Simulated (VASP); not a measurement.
All values below come from r2SCAN meta-GGA, VASP's PBE PAW potentials (set 64) (plane waves; VASP).

Gaps are without spin-orbit coupling.

Question: Order these relaxed crystals by band gap, smallest first: HfO2, P4_2/mnm (136); Na2Te, Fm-3m (225); TlI, Pm-3m (221); ZrO2, Fm-3m (225).

Answer: TlI, Pm-3m (221) (2.07 eV), Na2Te, Fm-3m (225) (2.71 eV), ZrO2, Fm-3m (225) (3.87 eV), HfO2, P4_2/mnm (136) (4.53 eV)
